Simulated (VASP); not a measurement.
Set up this calculation in VASP 6.6.1, as the native input.

* Task: single point
* Functional: PBE
* Potentials or basis: VASP PAW PBE potentials, release 64 (B, Pd)
* Cutoff: 520 eV
* k mesh: 6 × 4 × 4
* Occupations: gaussian, width 0.1 eV
* Spin: no spin polarisation
* Dipole correction: no
* Further INCAR settings: ALGO = Fast; EDIFF = 1e-06; NBANDS = 36

The structure of BPd lies in POSCAR:

```
BPd
1.0
   -2.8592425083     -0.0495681183     -0.0427263823
    0.0807018174      0.0889322433     -5.0959818308
    0.1118951235     -6.1213969290     -0.0960534982
B Pd
4 4
Direct
    0.2491200548      0.3278612204      0.7748939927
    0.7498076123      0.1725021632      0.2751531816
    0.2496478104      0.6725369652      0.7751653088
    0.7493458002      0.8278193744      0.2749104746
    0.2505757687      0.4997842799      0.4189206736
    0.7494322989      0.4998547856      0.0310114018
    0.2501621168      0.9999450229      0.5310188086
    0.7519085380      0.9996961884      0.9189261585
```

The cell was built by a generator and needn't be a form met in nature.

The cell isn't the ideal one: the structure that the rattled cell fell into.

These files were run (other wordings do the same):

INCAR

```
SYSTEM = BPd
PREC = Accurate ; ENCUT = 520
EDIFF = 1E-6 ; ISMEAR = 0
SIGMA = 0.1 ; LREAL = .False.
LASPH = .True. ; NELM = 100
ALGO = Fast ; ISIF = 2
LWAVE = .False. ; LCHARG = .True.
GGA = PE ; LELF = .True.
LVHAR = .True. ; NBANDS = 36
```

KPOINTS

```
Automatic mesh
0
Gamma
  6 4 4
  0 0 0
```

Potentials or basis: VASP PAW PBE potentials, release 64 (B, Pd).

Run with:

```console
$ cat potpaw_PBE.64/B/POTCAR potpaw_PBE.64/Pd/POTCAR > POTCAR
$ mpirun -np 1 vasp_std > vasp.out
```

Results of the run:

The pressure is -0.2 GPa and the largest force is 0.033 eV/Å. The band gap on the k mesh is none (metal or under the smearing width).

Caveat: the k mesh is coarse (spacing up to 0.37 Å⁻¹), so the values aren't converged.

It took 79 s on 1 thread of Intel(R) Xeon(R) 6975P-C (Granite Rapids), with other jobs on the host, peak memory 0.28 GiB.
